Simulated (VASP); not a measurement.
## A VASP 6.6.1 single-point calculation on CaS

INCAR

```
EDIFF = 0.001
LASPH = .TRUE.
NSW = 0
NBANDS = 15
ISMEAR = -1
LREAL = .FALSE.
IBRION = -1
NELM = 65
ENCUT = 520
LCHARG = .FALSE.
PREC = Accurate
LWAVE = .FALSE.
ISIF = 2
GGA = PE
SIGMA = 0.02
```

KPOINTS

```
KPOINTS created by Atomic Simulation Environment
0
Gamma
2 2 2
0 0 0
```

POSCAR

```
Ca S
 1.0000000000000000
     3.6778282359999999    0.0000000000000000    0.0000000000000000
     0.0000000000000000    3.4768654150999998    0.0000000000000000
     0.0000000000000000    0.0000000000000000    3.4768654150999998
 Ca  S
   1   1
Cartesian
  0.0000000000000000  0.0000000000000000  0.0000000000000000
  1.8389141179999999  1.7384327075499999  1.7384327075499999
```

The recommended PBE PAW datasets give the neutral cell 16 valence electrons.

Command

```
mpirun -np 1 vasp_std
```

OSZICAR

```
N       E                     dE             d eps       ncg     rms          rms(c)
DAV:   1     0.111793537121E+03    0.11179E+03   -0.76869E+03   180   0.101E+03
DAV:   2    -0.386404185147E+01   -0.11566E+03   -0.10664E+03   229   0.247E+02
DAV:   3    -0.877871111679E+01   -0.49147E+01   -0.48058E+01   236   0.481E+01
DAV:   4    -0.897539615550E+01   -0.19669E+00   -0.19664E+00   264   0.861E+00
DAV:   5    -0.897688430234E+01   -0.14881E-02   -0.14881E-02   250   0.792E-01    0.553E+00
DAV:   6    -0.848140013885E+01    0.49548E+00   -0.65967E-01   201   0.450E+00    0.368E+00
DAV:   7    -0.846284317961E+01    0.18557E-01   -0.23842E-01   238   0.264E+00    0.222E+00
DAV:   8    -0.847296030432E+01   -0.10117E-01   -0.37845E-02   187   0.148E+00    0.338E-01
DAV:   9    -0.847091330490E+01    0.20470E-02   -0.44459E-03   236   0.563E-01    0.158E-01
DAV:  10    -0.847111725649E+01   -0.20395E-03   -0.36635E-04    90   0.115E-01
   1 F= -.84711173E+01 E0= -.84711173E+01  d E =-.187177E-08
```

From OUTCAR

```
k-points           NKPTS =      6   k-points in BZ     NKDIM =      6   number of bands    NBANDS=     15

   NELECT =      16.0000    total number of electrons

   dimension x,y,z NGX =    28 NGY =   28 NGZ =   28
   dimension x,y,z NGXF=    56 NGYF=   56 NGZF=   56

  energy-cutoff  :      520.00
  volume of cell :       44.46
      direct lattice vectors                 reciprocal lattice vectors
     3.677828236  0.000000000  0.000000000     0.271899593  0.000000000  0.000000000
     0.000000000  3.476865415  0.000000000     0.000000000  0.287615389  0.000000000
     0.000000000  0.000000000  3.476865415     0.000000000  0.000000000  0.287615389

 k-points in reciprocal lattice and weights: KPOINTS created by Atomic Simulation Env
   0.00000000  0.00000000  0.00000000       0.125
   0.50000000  0.00000000  0.00000000       0.125
   0.00000000  0.50000000  0.00000000       0.250
   0.50000000  0.50000000  0.00000000       0.250
   0.00000000  0.50000000  0.50000000       0.125
   0.50000000  0.50000000  0.50000000       0.125

 E-fermi :   5.1073

 k-point     1 :       0.0000    0.0000    0.0000
  band No.  band energies     occupation
      1     -36.8351      2.00000
      2     -17.7405      2.00000
      3     -17.7405      2.00000
      4     -17.7393      2.00000
      5      -7.7720      2.00000
      6       3.3952      2.00000
      7       4.0379      2.00000
      8       4.0379      2.00000
      9       5.6215      0.00000
     10       5.7887      0.00000
     11       7.2751      0.00000
     12       9.0149      0.00000
     13       9.0149      0.00000
     14       9.2307      0.00000
     15      13.9410      0.00000

 k-point     2 :       0.5000    0.0000    0.0000
  band No.  band energies     occupation
      1     -36.8243      2.00000
      2     -17.9026      2.00000
      3     -17.7268      2.00000
      4     -17.7268      2.00000
      5      -7.0771      2.00000
      6      -0.1026      2.00000
      7       3.7501      2.00000
      8       3.7501      2.00000
      9       6.5454      0.00000
     10       9.0801      0.00000
     11       9.4463      0.00000
     12      10.0066      0.00000
     13      10.0127      0.00000
     14      10.0127      0.00000
     15      11.5507      0.00000

 k-point     3 :       0.0000    0.5000    0.0000
  band No.  band energies     occupation
      1     -36.8139      2.00000
      2     -17.9958      2.00000
      3     -17.7170      2.00000
      4     -17.7132      2.00000
      5      -6.9127      2.00000
      6       0.0001      2.00000
      7       3.1808      2.00000
      8       3.8715      2.00000
      9       6.7303      0.00000
     10       9.3548      0.00000
     11       9.5458      0.00000
     12       9.6096      0.00000
     13       9.7282      0.00000
     14       9.8666      0.00000
     15      11.5189      0.00000

 k-point     4 :       0.5000    0.5000    0.0000
  band No.  band energies     occupation
      1     -36.8038      2.00000
      2     -17.9601      2.00000
      3     -17.8514      2.00000
      4     -17.7052      2.00000
      5      -6.7268      2.00000
      6       1.2309      2.00000
      7       1.3790      2.00000
      8       4.7235      2.00000
      9       5.4911      0.00000
     10       7.8264      0.00000
     11       7.8763      0.00000
     12       8.1075      0.00000
     13       9.9590      0.00000
     14      11.0795      0.00000
     15      14.0984      0.00000

 ...

  Total       -1.5036470      1.7008010      1.7008010     -0.0000000      0.0000000      0.0000000
  in kB      -54.1862710     61.2910248     61.2910248     -0.0000000      0.0000000      0.0000000
  external PRESSURE =      22.7985929 kB  Pullay stress =       0.0000000 kB

 POSITION                                       TOTAL-FORCE (eV/Angst)
 -----------------------------------------------------------------------------------
      0.00000      0.00000      0.00000         0.000000      0.000000      0.000000
      1.83891      1.73843      1.73843         0.000000      0.000000      0.000000
 -----------------------------------------------------------------------------------
    total drift:                               -0.000000      0.000000      0.000000

  FREE ENERGIE OF THE ION-ELECTRON SYSTEM (eV)
  ---------------------------------------------------
  free  energy   TOTEN  =        -8.4711172565 eV

  energy  without entropy=       -8.4711172546  energy(sigma->0) =       -8.47111726
```

It converged. Results: gap between bands v and c on the k mesh 0.77 eV; least direct gap on the k mesh 0.77 eV; pressure 2.3 GPa. Band v is the last that the valence electrons fill when counted band by band, and c is the next.

These settings aren't sound, so the numbers aren't properties of the crystal.

On sound settings PBE gives a gap of 1.10 eV on its mesh and a pressure of -2.4 GPa for the intended cell.

The run took about 5.3 s on one core of a shared host (Intel Xeon Platinum 8488C) and held 0.15 GiB at most.
